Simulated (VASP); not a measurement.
Calculation: PBEsol GGA, VASP's PBE PAW potentials (set 64) (plane waves; VASP).

Gaps are without spin-orbit coupling.

### Question
Order these crystals by band gap, smallest first (BaZrO3 is held at a = 4.19 Å, the others are relaxed): BaZrO3, Pm-3m (221); MgBr2, P-3m1 (164); PbSe, Fm-3m (225); ZnCd3S4, P-43m (215).

### Answer
PbSe, Fm-3m (225) (0.17 eV), ZnCd3S4, P-43m (215) (1.21 eV), BaZrO3, Pm-3m (221) (3.11 eV), MgBr2, P-3m1 (164) (4.37 eV)
